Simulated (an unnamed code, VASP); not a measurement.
Two plane-wave programs on CuF

```
Cu F
1.0
     3.50866    0.00000    0.00000
    -1.75433    3.03859    0.00000
     0.00000    0.00000    5.08252
Cu F
2 2
Direct
  0.33333 0.66667 0.25000
  0.66667 0.33333 0.75000
  0.66667 0.33333 0.25000
  0.33333 0.66667 0.75000
```

Alike in both runs: task single point; functional PBE; k mesh 6 × 6 × 4; occupations fermi-dirac, width 0.02 eV; no spin polarisation.

|  | VASP | unnamed code |
| --- | --- | --- |
| version | VASP 6.6.1 | unnamed code |
| potentials or method | VASP PAW PBE potentials, release 64 (Cu, F) | plane waves |
| plane-wave cutoff (eV) | 520 | 500 |
| valence electrons in the cell | 36 | 52 |

The unnamed code gave:

* pressure (GPa): 4.4
* largest component of the traceless stress (GPa): 0.58

Question: Which values does VASP return?

Answer: Pressure (GPa): 4.8; largest component of the traceless stress (GPa): 0.97.

With one functional, cell and mesh, what is left measures potentials, basis and numerics. The two sets of potentials don't hold the same shells in valence.

Caveats: the run has no spin polarisation.

How long it took:

|  | VASP | unnamed code |
| --- | --- | --- |
| wall time | not given | 1.6 s |
| run on | 1 core | 4 threads |
| processor | Intel Xeon Platinum 8259CL (Skylake/Cascade Lake) | not recorded |
| launch command | `mpirun -np 1 vasp_std > vasp.out` | `dft run input.yaml --threads 4 --pin off --max-ram 3686MiB --backend cpu --events-out ev --progress --plain --runs-dir out` |

Each time is that of a single run on a host shared with other jobs, which can slow it. A run may also have computed things that aren't shown. The unnamed code was a development build. These times show the scale of the cost.
